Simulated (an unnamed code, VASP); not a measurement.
## CsLi2 in VASP and in the unnamed code

Contents of INCAR:

```
PREC = Accurate ; ENCUT = 600
EDIFF = 1E-7 ; ISMEAR = -1
SIGMA = 0.05 ; LREAL = False
LASPH = True ; NELM = 80
ALGO = Normal ; ISIF = 3
LWAVE = False ; LCHARG = False
GGA = CA ; IBRION = 2
NSW = 40 ; EDIFFG = -0.01
```

File KPOINTS:

```
regular mesh
0
Gamma
  8 8 3
```

File POSCAR:

```
CsLi2
1.0
    3.9663300000      0.0000000000      0.0000000000
   -1.9831700000      3.4349500000      0.0000000000
    0.0000000000      0.0000000000     10.0283800000
Cs Li
1 2
Direct
    0.0000000000      0.0000000000      0.0000000000
    0.3333300000      0.6666700000      0.3486300000
    0.3333300000      0.6666700000      0.6513700000
```

The input input.yaml:

```yaml
crystal:
  lattice:
    - [3.96633, 0.0, 0.0]
    - [-1.98317, 3.43495, 0.0]
    - [0.0, 0.0, 10.02838]
  atoms:
    - { symbol: Cs, position: [0.0, 0.0, 0.0] }
    - { symbol: Li, position: [0.33333, 0.66667, 0.34863] }
    - { symbol: Li, position: [0.33333, 0.66667, 0.65137] }
hamiltonian:
  xc: lda
  pseudopotentials: { kind: paw }
kpoints:
  mp_grid: { grid: [8, 8, 3] }
scf:
  occupations: { method: fermi_dirac, width: 0.05 }
output:
  forces: true
  stress: true
  eigenvalues: true
  write_density: true
  write_potential: true
  elf: true
  volumetric_format: npy
relax:
  f_tol: 0.01
  max_steps: 40
  cell: { stress_tol: 0.05 }
```

The cell was built by a generator and needn't be a form met in nature.

Alike in both runs: task relaxation of cell and atoms; functional LDA; k mesh 8 × 8 × 3; occupations fermi-dirac, width 0.05 eV; no spin polarisation.

```csv
,VASP,unnamed code
version,VASP 6.6.1,unnamed code
potentials or method,"VASP PAW LDA potentials, release 64 (Cs_sv, Li_sv)",unnamed-code PAW
plane-wave cutoff (eV),600,420
valence electrons in the cell,15,15
```

The unnamed code gave:

| Property | Result |
| --- | --- |
| gap on the k mesh at the Fermi level, each at its own relaxed structure (eV) | none |
| relaxed volume (Å³/atom) | 37.47 |
| relaxed cell length with the largest relative difference (Å) | 9.642 |
| energy change over the relaxation (meV/atom) | -22 |

Problem. What did VASP give for the same quantities?

Solution. gap on the k mesh at the Fermi level, each at its own relaxed structure (eV): none; relaxed volume (Å³/atom): 37.11; relaxed cell length with the largest relative difference (Å): 9.608; energy change over the relaxation (meV/atom): -25.

A gap of «none» marks a metal or a gap that the smearing closes.

Caveats: the volume moved by over 15 %; the cutoff is under 1.25 times the usual one of these potentials, so pressure, stress and relaxed cells hold a basis-set (Pulay) error (VASP); the plane-wave basis is chosen anew once the cell has moved, so the energies of steps on either side of that aren't comparable (unnamed code); the PAW data sets come from PBE, with cores solved anew for the run's functional, which leaves a small shift of forces and pressure (unnamed code). Spin-orbit coupling is left out, which matters for the levels of Cs.

Run times:

|  | VASP | unnamed code |
| --- | --- | --- |
| wall time | not given | 15 s |
| run on | 1 core | 2 threads |
| processor | Intel Xeon 6975P-C (Granite Rapids) | Arm Neoverse V2 |
| launch command | `mpirun -np 1 vasp_std > vasp.out` | `dft run input.yaml --threads 2 --pin off --max-ram 5632MiB --backend cpu --events-out ev --progress --plain --runs-dir out` |

Each time is that of a single run on a shared host, so it is rough. The unnamed code's time covers its whole relaxation, of 7 steps. The unnamed code was a development build.
